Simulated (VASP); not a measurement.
# Sc6Te2Rh (P1) in VASP: notebook

Sc6Te2Rh is run at these levels: PBE; tasks: single point.

Everything below comes from runs of VASP 6.6.1. Logs are shortened: lines on timing, memory, paths and dates and some standing lists are left out, and cuts for length are marked.

### 1 The cell of the first run

The typed cell holds 9 atoms: a = 7.449 Å, b = 7.491 Å, c = 3.635 Å, α = 90.57°, β = 92.39°, γ = 62.92°.

### 2 Single point, PBE

The input, INCAR:

```
SYSTEM = Sc6Te2Rh
ALGO = Normal ; EDIFF = 1E-6
ENCUT = 400 ; GGA = PE
GGA_COMPAT = .False. ; ISIF = 2
ISMEAR = -1 ; LASPH = .True.
LCHARG = .True. ; LELF = .True.
LREAL = .False. ; LVHAR = .True.
LWAVE = .False. ; NBANDS = 56
NELM = 120 ; PREC = Accurate
SIGMA = 0.05
```

The input, KPOINTS:

```
k-points
0
Gamma
  2 2 4
  0 0 0
```

The input, POSCAR:

```
Sc6Te2Rh
1.0
    3.8762220000      6.3586120000     -0.1533970000
   -3.9195360000      6.3836190000     -0.0386350000
   -0.0570680000     -0.0551320000      3.6336400000
Sc Rh Te
6 1 2
Direct
    0.2730727057      0.7255117783     -0.0698658421
    0.7674649794      0.0128166009     -0.0474257233
    0.9888377819      0.2818993240      0.9083412032
    0.5957793324      0.4097005454      0.4690705581
    0.3995152809     -0.0145514328      0.4803354903
    1.0087300378      0.6010191904      0.5303534577
    0.0080566694      0.0223419725      0.5224166541
    0.3257700610      0.3221814437      1.0275339962
    0.6716945890      0.6674551487      0.9324465452
```

Potentials or basis: VASP PAW PBE potentials, release 64 (Sc_sv, Rh_pv, Te).

Command:

```sh
cat potpaw_PBE.64/Sc_sv/POTCAR potpaw_PBE.64/Rh_pv/POTCAR potpaw_PBE.64/Te/POTCAR > POTCAR
mpirun -np 1 vasp_std > vasp.out
```

OUTCAR:

```text
SYSTEM = Sc6Te2Rh
   EDIFF = 1E-6
   ENCUT = 400
   GGA = PE
   ISIF = 2
   ISMEAR = -1
   LASPH = .True.
   LREAL = .False.
   NELM = 120
   PREC = Accurate

 ion  position               nearest neighbor table
   1  0.273  0.726  0.930-   7 2.62   9 2.80   6 2.87   8 2.89   5 3.04   4 3.04   4 3.12   7 3.12
                             5 3.18   2 3.39   6 3.40
   2  0.767  0.013  0.953-   7 2.45   7 2.70   9 2.98   8 3.06   3 3.14   4 3.16   6 3.19   5 3.26
                             4 3.26   1 3.39
   3  0.989  0.282  0.908-   7 2.34   8 2.68   9 2.78   6 2.83   7 2.93   4 3.02   2 3.14   5 3.29
                             6 3.32   4 3.40
   4  0.596  0.410  0.469-   9 2.78   8 2.82   9 3.00   3 3.02   1 3.04   1 3.12   7 3.12   2 3.16
                             8 3.19   2 3.26   3 3.40
   5  0.400  0.985  0.480-   9 2.81   7 2.81   8 2.85   1 3.04   8 3.06   9 3.10   1 3.18   2 3.26
                             3 3.29
   6  0.009  0.601  0.530-   9 2.80   3 2.83   1 2.87   8 2.90   8 3.01   9 3.11   7 3.15   2 3.19
                             3 3.32   1 3.40
   7  0.008  0.022  0.522-   3 2.34   2 2.45   1 2.62   2 2.70   5 2.81   3 2.93   4 3.12   1 3.12
                             6 3.15
   8  0.326  0.322  0.028-   3 2.68   4 2.82   5 2.85   1 2.89   6 2.90   6 3.01   5 3.06   2 3.06
                             4 3.19
   9  0.672  0.667  0.932-   3 2.78   4 2.78   1 2.80   6 2.80   5 2.81   2 2.98   4 3.00   5 3.10
                             6 3.11

  LATTYP: Found a triclinic cell.
 ALAT       =     7.4485283244
 B/A-ratio  =     1.0056999225
 C/A-ratio  =     0.4879495825
 COS(alpha) =     0.0098672956
 COS(beta)  =     0.0417099683
 COS(gamma) =     0.4552929025

  Lattice vectors:

 A1 = (  -3.8762220000,  -6.3586120000,   0.1533970000)
 A2 = (   3.9195360000,  -6.3836190000,   0.0386350000)
 A3 = (  -0.0570680000,  -0.0551320000,   3.6336400000)

Analysis of symmetry for initial positions (statically):
=====================================================================
 Subroutine PRICEL returns:
 Original cell was already a primitive cell.

 Routine SETGRP: Setting up the symmetry group for a
 triclinic supercell.

 Subroutine GETGRP returns: Found  1 space group operations
 (whereof  1 operations were pure point group operations)
 out of a pool of  2 trial point group operations.

The static configuration has the point symmetry C_1 .

Analysis of symmetry for dynamics (positions and initial velocities):
=====================================================================
[... 118 lines left out ...]
   ISYM   =      2    0-nonsym 1-usesym 2-fastsym
   POTIM  = 0.5000    time-step for ionic-motion
   TEBEG  =    0.0;   TEEND  =   0.0 temperature during run
   PSTRESS=    0.0 pullay stress
   NELECT =      93.0000    total number of electrons
   NUPDOWN=      -1.0000    fix difference up-down
   EMIN   =  10.00;   EMAX   =-10.00  energy-range for DOS
   EFERMI =   0.00;   METHOD = LEGACY
   ISMEAR =    -1;   SIGMA  =   0.05  broadening in eV -4-tet -1-fermi 0-gaus
   EFERMI_NEDOS =   21; number of points for ismear=-14 and -15
   IALGO  =     38    algorithm
   IMIX   =      4    mixing-type and parameters
     AMIX     =   0.40;   BMIX     =  1.00
     AMIX_MAG =   1.60;   BMIX_MAG =  1.00
  volume/ion in A,a.u.               =      20.04       135.26
  Fermi-wavevector in a.u.,A,eV,Ry     =   1.312700  2.480644 23.445320  1.723182
  Thomas-Fermi vector in A             =   2.443074
   LORBIT       =      0    0 simple, 1 ext, 2 COOP (PROOUT), +10 PAW based schemes
   GGA     = PE    functional components
   LHFCALC =     F    Hartree Fock is set to
   AEXX    =    0.0000 exact exchange contribution
   IVDW    =     0    specifies the selected vdW correction
   LEPSILON=     F    determine dielectric tensor
   LRPA    =     F    only Hartree local field effects (RPA)
 non-spin polarized calculation
  energy-cutoff  :      400.00
  volume of cell :      180.39
 maximum number of plane-waves:      3302
 NGX is ok and might be reduce to    50
   NGX = 25   NGY = 25   NGZ = 11

 number of electron      92.9999995 magnetization

 Free energy of the ion-electron system (eV)
  ---------------------------------------------------
  ext. energy  EPLUGINS =         0.00000000
  ---------------------------------------------------
  free energy    TOTEN  =       -56.11505733 eV

  energy without entropy =      -56.04685202  energy(sigma->0) =      -56.08095467

 E-fermi :   7.2703     XC(G=0): -11.0003

 val. band max:        7.2698982277   @ k =   0.5000   0.5000   0.2500
 cond. band min:       7.2948263150   @ k =   0.0000   0.0000   0.2500
 fundamental gap:      0.0249280873
 Fermi energy:         7.2703135689

 k-point     1 :       0.0000    0.0000    0.0000
  band No.  band energies     occupation
      1     -42.2442      2.00000
      2     -42.0863      2.00000
      3     -41.9948      2.00000
      4     -41.9562      2.00000
      5     -41.8378      2.00000
      6     -41.6698      2.00000
[... 697 lines left out ...]
     55       9.3351      0.00000
     56       9.4693      0.00000

------------------------ aborting loop because EDIFF is reached ----------------------------------------

  FORCE on cell =-STRESS in cart. coord.  units (eV):
  Direction    XX          YY          ZZ          XY          YZ          ZX
  --------------------------------------------------------------------------------------
  -------------------------------------------------------------------------------------
  Total        9.8402680     17.3457919     12.2931310      0.5875911      2.6295113      2.1209247
  in kB       87.3990965    154.0615090    109.1848861      5.2188546     23.3547409     18.8375867
  external PRESSURE =     116.8818306 kB  Pullay stress =       0.0000000 kB

 VOLUME and BASIS-vectors are now :
 -----------------------------------------------------------------------------
  energy-cutoff  :      400.00
  volume of cell :      180.39
      direct lattice vectors                 reciprocal lattice vectors
     3.876222000  6.358612000 -0.153397000     0.128575555  0.078964741  0.003217444
    -3.919536000  6.383619000 -0.038635000    -0.128036756  0.078031502 -0.000826931
    -0.057068000 -0.055132000  3.633640000     0.004066557  0.004163236  0.275333164

 POSITION                                       TOTAL-FORCE (eV/Angst)
 -----------------------------------------------------------------------------------
     -1.83826      6.31647      3.30985        -1.312741     -0.037990      1.182417
      2.87027      4.90931      3.34309        -0.064705     -0.437419      0.792715
      2.67620      8.03709      3.13801         0.544280     -1.179035      1.845870
      0.67677      6.37784      1.59721         0.543055     -0.270153     -0.239890
     -2.34130      8.80461      1.64601        -0.410746      0.160331     -0.425648
     -2.35214      3.86295      1.90255        -0.371722      0.527774     -1.696837
     -0.08615      0.16505      1.89617         0.855036     -0.677893     -2.260675
     -0.00162      4.12661      0.03763         0.677668      1.240373     -0.543667
     -0.06569      8.48042      3.25935        -0.460124      0.674012      1.345715
 -----------------------------------------------------------------------------------
    total drift:                                0.000807      0.000310     -0.000170

  FREE ENERGIE OF THE ION-ELECTRON SYSTEM (eV)
  ---------------------------------------------------
  free  energy   TOTEN  =       -56.1150573288 eV

  energy  without entropy=      -56.0468520157  energy(sigma->0) =      -56.08095467
```

stdout:

```text
POSCAR found type information on POSCAR ScRhTe
 POSCAR found :  3 types and       9 ions
 scaLAPACK will be used
 LDA part: xc-table for (Slater+PW92), standard interpolation
 POSCAR, INCAR and KPOINTS ok, starting setup
 FFT: planning ... GRIDC
 FFT: planning ... GRID_SOFT
 FFT: planning ... GRID
 WAVECAR not read
 entering main loop
```

Wall time 2.3 min (1 thread of Intel Xeon (Emerald Rapids), shared host); peak memory 0.27 GiB.

Results:

* Free energy: -56.1151 eV
* Pressure: 11.7 GPa
* Largest force: 2.510 eV/Å
* Band gap on the k mesh: zero (an odd number of electrons rules out a gap without spin polarisation)

Forces in eV/Å, atoms in the order of the input:
```
Sc  -1.313 -0.038  1.182
Sc  -0.065 -0.437  0.793
Sc   0.544 -1.179  1.846
Sc   0.543 -0.270 -0.240
Sc  -0.411  0.160 -0.426
Sc  -0.372  0.528 -1.697
Rh   0.855 -0.678 -2.261
Te   0.678  1.240 -0.544
Te  -0.460  0.674  1.346
```

Stress tensor (GPa, compression positive):
```
 8.74  0.52  1.88
 0.52 15.41  2.34
 1.88  2.34 10.92
```

Caveat: the k points lie up to 0.47 Å⁻¹ apart, too coarse for converged energies and pressures of a metal; spin-orbit coupling is left out, which moves the levels of the heavy elements; forces of over 1 eV/Å act on the atoms, so gaps and moduli don't describe the material at rest.

### 3 Single point, PBE

This run uses another cell than the first one, of 20.74 Å³/atom.

The input, INCAR:

```
ALGO = Normal
EDIFF = 1E-6
ENCUT = 400
GGA = PE
GGA_COMPAT = F
ISIF = 2
ISMEAR = -1
LASPH = T
LCHARG = F
LREAL = F
LWAVE = F
NBANDS = 56
NELM = 120
PREC = Accurate
SIGMA = 0.05
```

The input, KPOINTS:

```
k-points
0
Gamma
  2 2 4
```

The input, POSCAR:

```
Sc6Te2Rh
1.0
    3.9204050000      6.4310900000     -0.1551450000
   -3.9642130000      6.4563820000     -0.0390760000
   -0.0577180000     -0.0557610000      3.6750580000
Sc Rh Te
6 1 2
Direct
    0.2650773682      0.7377500230     -0.0459751252
    0.7675636250      0.0095517462     -0.0150019666
    0.9869801423      0.2711509098      0.9258796806
    0.5892398548      0.4182299380      0.4785563576
    0.3928691166     -0.0044356774      0.4868675135
    0.9992777738      0.6074146752      0.5375347236
    0.0049252724      0.0151986170      0.5194481373
    0.3302747759      0.3200246613      1.0269233203
    0.6720473554      0.6638020014      0.9463302386
```

Potentials or basis: VASP PAW PBE potentials, release 64 (Sc_sv, Rh_pv, Te).

Command:

```sh
cat potpaw_PBE.64/Sc_sv/POTCAR potpaw_PBE.64/Rh_pv/POTCAR potpaw_PBE.64/Te/POTCAR > POTCAR
mpirun -np 1 vasp_std > vasp.out
```

Wall time 2.3 min (1 thread of Intel Xeon (Emerald Rapids), shared host); peak memory 0.27 GiB.

Results (log left out):

- Free energy: -56.9673 eV
- Pressure: 7.3 GPa
- Largest force: 1.666 eV/Å
- Band gap on the k mesh: zero (an odd number of electrons rules out a gap without spin polarisation)

Forces in eV/Å, atoms in the order of the input:
```
Sc  -0.983 -0.219  0.823
Sc  -0.259 -0.417  0.206
Sc   0.435 -0.518  1.444
Sc   0.731 -0.474 -0.131
Sc   0.062 -0.054 -0.060
Sc   0.115  0.513 -1.408
Rh   0.720 -0.388 -1.452
Te  -0.078  0.980 -0.591
Te  -0.743  0.577  1.168
```

Stress tensor (GPa, compression positive):
```
 4.07  0.35  1.36
 0.35 10.23  2.32
 1.36  2.32  7.74
```

Levels at points of the mesh, in eV from the Fermi level:
```tsv
k point	band 44	band 45	band 46	band 47	band 48	band 49
(0.00, 0.00, 0.00)	-0.90	-0.07	0.23	0.72	0.94	1.01
(0.50, 0.00, 0.00)	-0.74	-0.57	-0.33	0.74	0.82	0.94
(0.00, 0.50, 0.00)	-0.69	-0.57	-0.53	0.80	0.84	0.91
(0.50, 0.50, 0.00)	-0.67	-0.51	-0.43	0.70	0.80	0.89
(0.00, 0.00, 0.50)	-0.69	-0.41	-0.24	-0.20	0.20	0.28
(0.50, 0.00, 0.50)	-0.77	-0.57	-0.37	-0.22	-0.01	0.18
(0.00, 0.50, 0.50)	-0.65	-0.54	-0.29	-0.19	-0.10	0.09
(0.50, 0.50, 0.50)	-0.71	-0.59	-0.41	-0.38	-0.02	0.11
```

Caveat: the k points lie up to 0.47 Å⁻¹ apart, too coarse for converged energies and pressures of a metal; spin-orbit coupling is left out, which moves the levels of the heavy elements; forces of over 1 eV/Å act on the atoms, so gaps and moduli don't describe the material at rest.

(Continued in part 2 of 2.)

The gap in the log of VASP goes by the Fermi energy; the results here count the filled bands.